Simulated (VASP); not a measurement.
VASP runs on CuAu (L1_0) share one base input (PBE GGA, plane waves, VASP's PBE PAW potentials (set 64)) and change the settings named in each case.

File KPOINTS:
```
Automatic mesh
0
Gamma
11 11 9
0 0 0
```

**POSCAR**
```
CuAu
2.8560
  1.0000000000   0.0000000000   0.0000000000
  0.0000000000   1.0000000000   0.0000000000
  0.0000000000   0.0000000000   1.3107142857
Cu Au
1 1
Direct
  0.0000000000   0.0000000000   0.0000000000
  0.5000000000   0.5000000000   0.5000000000
```

**INCAR**
```
SYSTEM=CuAu
PREC=Accurate; ENCUT=400; LREAL=.FALSE.
LASPH=.TRUE.
EDIFF=1E-6; NELM=100; ALGO=Normal
LMAXMIX=6
ISMEAR=1; SIGMA=0.1
GGA=PE
ISIF=2
LWAVE=.FALSE.; LCHARG=.FALSE.
```

POTCAR, in this order: Cu Au (PBE.64 set). Program: vasp_std.

| change | E(σ→0) (eV/atom) | pressure (GPa) | −TS (eV) |
|---|---|---|---|
| base run | -3.5318 | -2.58 | 0.0005 |
| LDAU = .TRUE., LDAUJ = 0 0, LDAUL = 2 -1, LDAUTYPE = 2, LDAUU = 1.0 0 | -3.3601 | -2.80 | 0.0007 |
| LDAU = .TRUE., LDAUJ = 0 0, LDAUL = 2 -1, LDAUTYPE = 2, LDAUU = 2.0 0 | -3.1958 | -3.04 | 0.0007 |
| LDAU = .TRUE., LDAUJ = 0 0, LDAUL = 2 -1, LDAUTYPE = 2, LDAUU = 3.0 0 | -3.0392 | ___ | 0.0007 |
| LDAU = .TRUE., LDAUJ = 0 0, LDAUL = 2 -1, LDAUTYPE = 2, LDAUU = 4.0 0 | -2.8901 | -3.27 | 0.0004 |
| LDAU = .TRUE., LDAUJ = 0 0, LDAUL = 2 -1, LDAUTYPE = 2, LDAUU = 5.0 0 | -2.7485 | -3.42 | 0.0000 |
| LDAU = .TRUE., LDAUJ = 0 0, LDAUL = 2 -1, LDAUTYPE = 2, LDAUU = 6.0 0 | -2.6146 | -3.54 | -0.0006 |
| LDAU = .TRUE., LDAUJ = 0 0, LDAUL = 2 -1, LDAUTYPE = 2, LDAUU = 8.0 0 | -2.3702 | -3.85 | -0.0007 |
| LDAU = .TRUE., LDAUJ = 0 0, LDAUL = 2 -1, LDAUTYPE = 2, LDAUU = 5.0 0, LMAXMIX = 2 | -2.7485 | -3.43 | 0.0000 |

Q: Complete the blanks.

A: 
- LDAU = .TRUE., LDAUJ = 0 0, LDAUL = 2 -1, LDAUTYPE = 2, LDAUU = 3.0 0, pressure (GPa): -3.10

Energies of different potentials or functionals have different zeros. Unless said otherwise, spin-orbit coupling is left out, though it shifts the bands of the heavy elements here.

Left out are runs that ran out of time, are held back, or changed the cell or the kind of run, fixed moments of cells without a moment, rows past the twelfth, gaps on odd meshes, pressures of charged cells and columns that move by less than the noise.

The compound is CuAu in the L1_0 structure. The cell was not relaxed at this level.
